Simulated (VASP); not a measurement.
Level of theory: PBE GGA, VASP's PBE PAW potentials (set 64) (plane waves; VASP).

VASP ran on this input.

POSCAR:
```
As
1
    3.6803640000    -1.8800000000     0.0000000000
    3.6803640000     1.8800000000     0.0000000000
    2.7200240000     0.0000000000     3.1114220000
As
2
Direct
  0.2270000000   0.2270000000   0.2270000000
  0.7730000000   0.7730000000   0.7730000000
```

### KPOINTS
```
Automatic mesh
0
G
  11 11 11
```

**INCAR**
```
ALGO  =  Normal
EDIFF  =  1E-6
ENCUT  =  400
GGA  =  PE
ISIF  =  2
ISMEAR  =  0
LASPH  =  .TRUE.
LCHARG  =  .FALSE.
LMAXMIX  =  4
LREAL  =  .FALSE.
LWAVE  =  .FALSE.
NELM  =  100
PREC  =  Accurate
SIGMA  =  0.3
SYSTEM  =  As
```

POTCAR, in this order: As (PBE.64 set). Program: vasp_std.

Output

### OSZICAR
```
       N       E                     dE             d eps       ncg     rms          rms(c)
DAV:   1     0.245729500347E+02    0.24573E+02   -0.37137E+03  2644   0.744E+02
DAV:   2    -0.837658672181E+01   -0.32950E+02   -0.31932E+02  4061   0.111E+02
DAV:   3    -0.933916228948E+01   -0.96258E+00   -0.96109E+00  3019   0.229E+01
DAV:   4    -0.934334093180E+01   -0.41786E-02   -0.41777E-02  3288   0.167E+00
DAV:   5    -0.934335048341E+01   -0.95516E-05   -0.95522E-05  2978   0.720E-02    0.336E+00
DAV:   6    -0.933233014242E+01    0.11020E-01   -0.62794E-03  2901   0.610E-01    0.203E+00
DAV:   7    -0.932714033806E+01    0.51898E-02   -0.13252E-02  2815   0.920E-01    0.858E-02
DAV:   8    -0.932726169089E+01   -0.12135E-03   -0.45693E-04  2718   0.161E-01    0.347E-02
DAV:   9    -0.932731085719E+01   -0.49166E-04   -0.76979E-05  3011   0.688E-02    0.119E-02
DAV:  10    -0.932731064530E+01    0.21189E-06   -0.56604E-06  2976   0.161E-02
   1 F= -.93273106E+01 E0= -.93228802E+01  d E =-.886090E-02
```

**OUTCAR**
```
------------------------ aborting loop because EDIFF is reached ----------------------------------------
  FORCE on cell =-STRESS in cart. coord.  units (eV):
  Direction    XX          YY          ZZ          XY          YZ          ZX
  --------------------------------------------------------------------------------------
  Total        0.7961723      1.0326482      1.0101203      0.0000000      0.0000000     -0.0729883
  in kB       29.6264840     38.4260224     37.5877346      0.0000000      0.0000000     -2.7159782
  external PRESSURE =      35.2134137 kB  Pullay stress =       0.0000000 kB
  volume of cell :       43.06
      direct lattice vectors                 reciprocal lattice vectors
     3.680364000 -1.880000000  0.000000000     0.135856127 -0.265957447 -0.118766251
     3.680364000  1.880000000  0.000000000     0.135856127  0.265957447 -0.118766251
     2.720024000  0.000000000  3.111422000     0.000000000  0.000000000  0.321396455
 POSITION                                       TOTAL-FORCE (eV/Angst)
 -----------------------------------------------------------------------------------
      2.28833      0.00000      0.70629         0.293295      0.000000      0.090525
      7.79242      0.00000      2.40513        -0.293295      0.000000     -0.090525
 -----------------------------------------------------------------------------------
    total drift:                               -0.000000      0.000000     -0.000000
  FREE ENERGIE OF THE ION-ELECTRON SYSTEM (eV)
  ---------------------------------------------------
  free  energy   TOTEN  =        -9.3273106453 eV

  energy  without entropy=       -9.3184497453  energy(sigma->0) =       -9.32288020
```
(Selected blocks of OUTCAR.)

File OUTCAR:
```
 val. band max:        5.5108724193   @ k =   0.4545   0.3636   0.3636

 cond. band min:       5.5727136560   @ k =   0.4545   0.0909   0.0909


 Fermi energy:         5.5601165536

 k-point     1 :       0.0000    0.0000    0.0000
  band No.  band energies     occupation
      1      -9.5738      2.00000
      2      -0.3538      2.00000
      3       2.9181      2.00000
      4       3.4744      2.00000
      5       3.4744      2.00000
      6       7.1617      0.00000
      7       8.3902      0.00000
      8       8.3902      0.00000
      9      12.3140      0.00000

 k-point     2 :       0.0909    0.0000   -0.0000
  band No.  band energies     occupation
      1      -9.4630      2.00000
      2      -0.7394      2.00000
      3       2.9664      2.00000
      4       3.3906      2.00000
      5       3.4083      2.00000
      6       7.3780      0.00000
      7       8.1598      0.00000
      8       8.3006      0.00000
      9      11.5958      0.00000

 k-point     3 :       0.1818    0.0000    0.0000
  band No.  band energies     occupation
      1      -9.1326      2.00000
      2      -1.7146      2.00000
      3       2.8070      2.00000
      4       3.1874      2.00000
      5       3.6443      2.00000
      6       7.1852      0.00000
      7       7.8476      0.00000
      8       7.9703      0.00000
      9      11.1871      0.00000

 k-point     4 :       0.2727   -0.0000   -0.0000
  band No.  band energies     occupation
      1      -8.5906      2.00000
      2      -2.9692      2.00000
      3       2.6551      2.00000
      4       2.9584      2.00000
      5       4.0506      2.00000
      6       6.5081      0.00001
      7       7.1835      0.00000
      8       7.4900      0.00000
      9      11.7506      0.00000

 k-point     5 :       0.3636    0.0000   -0.0000
  band No.  band energies     occupation
      1      -7.8596      2.00000
      2      -4.2675      2.00000
      3       2.6318      2.00000
...
```

The compound is As in the a7 structure. The cell was not relaxed at this level. The run is one of a series of settings (ISMEAR = 0, SIGMA = 0.3 against the base run), some of them coarse on purpose.
